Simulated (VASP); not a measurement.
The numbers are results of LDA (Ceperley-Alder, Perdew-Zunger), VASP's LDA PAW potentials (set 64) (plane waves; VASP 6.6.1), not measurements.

A VASP calculation is set up with these files.

### KPOINTS
```
Automatic mesh
0
Gamma
12 12 12
0 0 0
```

### INCAR
```
# general
SYSTEM  = InAs
PREC    = Accurate
ENCUT   = 400   # plane-wave cut-off (eV)
LREAL   = F   # projection in real space or not
LASPH   = T

# electronic loop
EDIFF   = 1E-7   # SCF stop (eV)
NELM    = 100
ALGO    = Normal
LMAXMIX = 4

# smearing
ISMEAR  = 0   # Gaussian
SIGMA   = 0.05

# ions
ISIF    = 2   # forces and stress, cell fixed

# output
LWAVE   = T
LCHARG  = F
LORBIT  = 11
```

### KPOINTS_OPT
```
k-points along high-symmetry lines
16
Line-mode
Reciprocal
  0.000000   0.000000   0.000000 ! GAMMA
 -0.500000  -0.500000   0.000000 ! X

 -0.500000  -0.500000   0.000000 ! X
 -0.375000  -0.375000   0.250000 ! U

 -0.375000   0.000000   0.375000 ! K
  0.000000   0.000000   0.000000 ! GAMMA

  0.000000   0.000000   0.000000 ! GAMMA
  0.000000   0.000000   0.500000 ! L

  0.000000   0.000000   0.500000 ! L
 -0.500000  -0.250000   0.250000 ! W

 -0.500000  -0.250000   0.250000 ! W
 -0.500000  -0.500000   0.000000 ! X
```

**POSCAR**
```
InAs
1
    0.0000000000     2.9855188838     2.9855188838
    2.9855188838     0.0000000000     2.9855188838
    2.9855188838     2.9855188838     0.0000000000
In As
1 1
Direct
  0.0000000000   0.0000000000   0.0000000000
  0.2500000000   0.2500000000   0.2500000000
```

POTCAR, in this order: In_d As (LDA.64 set). Program: vasp_std.

Output of the run:

File OUTCAR:
```
 ion  position               nearest neighbor table
   1  0.000  0.000  0.000-   2 2.59   2 2.59   2 2.59   2 2.59
   2  0.250  0.250  0.250-   1 2.59   1 2.59   1 2.59   1 2.59
  LATTYP: Found a face centered cubic cell.
 ALAT       =     5.9710377676
 Subroutine PRICEL returns:
 Original cell was already a primitive cell.
 Subroutine GETGRP returns: Found 24 space group operations
The static configuration has the point symmetry T_d .
The dynamic configuration has the point symmetry T_d .
 Subroutine INISYM returns: Found 24 space group operations
 Subroutine IBZKPT returns following result:
 Found     72 irreducible k-points:

 Following reciprocal coordinates:
            Coordinates               Weight
  0.000000  0.000000  0.000000      1.000000
  0.083333  0.000000  0.000000      8.000000
  0.166667  0.000000  0.000000      8.000000
  0.250000  0.000000  0.000000      8.000000
  0.333333  0.000000  0.000000      8.000000
  0.416667  0.000000  0.000000      8.000000
  0.500000  0.000000  0.000000      4.000000
  0.083333  0.083333  0.000000      6.000000
  0.166667  0.083333  0.000000     24.000000
  0.250000  0.083333  0.000000     24.000000
  0.333333  0.083333  0.000000     24.000000
  0.416667  0.083333  0.000000     24.000000
  0.500000  0.083333  0.000000     24.000000
 -0.416667  0.083333  0.000000     24.000000
 -0.333333  0.083333  0.000000     24.000000
 -0.250000  0.083333  0.000000     24.000000
 -0.166667  0.083333  0.000000     24.000000
 -0.083333  0.083333  0.000000     12.000000
  0.166667  0.166667  0.000000      6.000000
  0.250000  0.166667  0.000000     24.000000
  0.333333  0.166667  0.000000     24.000000
  0.416667  0.166667  0.000000     24.000000
  0.500000  0.166667  0.000000     24.000000
 -0.416667  0.166667  0.000000     24.000000
...
```

OSZICAR:
```
       N       E                     dE             d eps       ncg     rms          rms(c)
DAV:   1     0.104420246440E+03    0.10442E+03   -0.74300E+03  1882   0.125E+03
DAV:   2    -0.188016316281E+01   -0.10630E+03   -0.10333E+03  1967   0.298E+02
DAV:   3    -0.915853850998E+01   -0.72784E+01   -0.72373E+01  2457   0.859E+01
DAV:   4    -0.934092819328E+01   -0.18239E+00   -0.18232E+00  2169   0.154E+01
DAV:   5    -0.934914053100E+01   -0.82123E-02   -0.82121E-02  2675   0.281E+00    0.499E+00
DAV:   6    -0.906543202675E+01    0.28371E+00   -0.45010E-01  2807   0.133E+01    0.278E+00
DAV:   7    -0.902343401066E+01    0.41998E-01   -0.14596E-01  2584   0.387E+00    0.677E-01
DAV:   8    -0.901992869150E+01    0.35053E-02   -0.13429E-02  2401   0.171E+00    0.266E-01
DAV:   9    -0.901975714061E+01    0.17155E-03   -0.97989E-04  2292   0.378E-01    0.142E-01
DAV:  10    -0.901978158964E+01   -0.24449E-04   -0.12537E-04  2973   0.190E-01    0.837E-02
DAV:  11    -0.901978713860E+01   -0.55490E-05   -0.51794E-05  2807   0.153E-01    0.855E-02
DAV:  12    -0.901978241003E+01    0.47286E-05   -0.10330E-05  2247   0.451E-02    0.107E-02
DAV:  13    -0.901978245439E+01   -0.44369E-07   -0.12529E-06  2282   0.726E-03    0.668E-03
DAV:  14    -0.901978245334E+01    0.10539E-08   -0.37692E-08  1136   0.328E-03
   1 F= -.90197825E+01 E0= -.90197594E+01  d E =-.461026E-04
       N       E                     dE             ncg
       N       E                     dE             ncg
```

File OUTCAR:
```
------------------------ aborting loop because EDIFF is reached ----------------------------------------
  FORCE on cell =-STRESS in cart. coord.  units (eV):
  Direction    XX          YY          ZZ          XY          YZ          ZX
  --------------------------------------------------------------------------------------
  Total        0.6397123      0.6397123      0.6397123      0.0000000      0.0000000      0.0000000
  in kB       19.2577633     19.2577633     19.2577633      0.0000000      0.0000000      0.0000000
  external PRESSURE =      19.2577633 kB  Pullay stress =       0.0000000 kB
  volume of cell :       53.22
      direct lattice vectors                 reciprocal lattice vectors
     0.000000000  2.985518884  2.985518884    -0.167475075  0.167475075  0.167475075
     2.985518884  0.000000000  2.985518884     0.167475075 -0.167475075  0.167475075
     2.985518884  2.985518884  0.000000000     0.167475075  0.167475075 -0.167475075
  FREE ENERGIE OF THE ION-ELECTRON SYSTEM (eV)
  ---------------------------------------------------
  free  energy   TOTEN  =        -9.0197824533 eV

  energy  without entropy=       -9.0197363507  energy(sigma->0) =       -9.01975940

 total charge

# of ion       s       p       d       tot
------------------------------------------
    1        0.865   0.782   9.890  11.537
    2        1.226   1.591   0.024   2.842
--------------------------------------------------
tot          2.091   2.373   9.915  14.379
```
(Selected blocks of OUTCAR.)

**OUTCAR**
```
 val. band max:        4.7356748648   @ k =   0.0000   0.0000   0.0000

 cond. band min:       5.5610129069   @ k =   0.0833   0.0000   0.0000


 Fermi energy:         4.7512736201

 k-point     1 :       0.0000    0.0000    0.0000
  band No.  band energies     occupation
      1      -9.7065      2.00000
      2      -9.7065      2.00000
      3      -9.7065      2.00000
      4      -9.5612      2.00000
      5      -9.5612      2.00000
      6      -7.4318      2.00000
      7       4.5351      2.00000
      8       4.7357      1.34094
      9       4.7357      1.34094
     10       4.7357      1.34093
     11       8.5737      0.00000
     12       8.5737      0.00000
     13       8.5737      0.00000

 k-point     2 :       0.0833    0.0000    0.0000
  band No.  band energies     occupation
      1      -9.7182      2.00000
      2      -9.7034      2.00000
      3      -9.7034      2.00000
      4      -9.5614      2.00000
      5      -9.5614      2.00000
      6      -7.3532      2.00000
      7       3.4314      2.00000
      8       4.6362      1.99887
      9       4.6362      1.99887
     10       5.5610      0.00000
     11       8.6096      0.00000
     12       8.7171      0.00000
     13       8.7171      0.00000

 k-point     3 :       0.1667    0.0000    0.0000
  band No.  band energies     occupation
      1      -9.7486      2.00000
      2      -9.6952      2.00000
      3      -9.6952      2.00000
      4      -9.5613      2.00000
      5      -9.5613      2.00000
      6      -7.1265      2.00000
      7       2.1448      2.00000
      8       4.3962      2.00000
      9       4.3962      2.00000
     10       5.9620      0.00000
     11       9.0152      0.00000
     12       9.0419      0.00000
     13       9.0419      0.00000

 k-point     4 :       0.2500    0.0000    0.0000
  band No.  band energies     occupation
      1      -9.7869      2.00000
      2      -9.6851      2.00000
      3      -9.6851      2.00000
...
```

Unless said otherwise, spin-orbit coupling is left out, though it shifts the bands of the heavy elements here.

The compound is InAs in the zinc blende structure. This cell is one point of a volume scan, at 0.97 of the reference volume.

The band edges printed in OUTCAR don't give a gap. At Γ the threefold level at 4.7357 eV is only partly filled, so valence and conduction bands touch there and the gap is zero. The printed conduction band minimum is merely the lowest empty level at the other mesh points. Real InAs is a semiconductor; the closed gap is a failure of LDA.
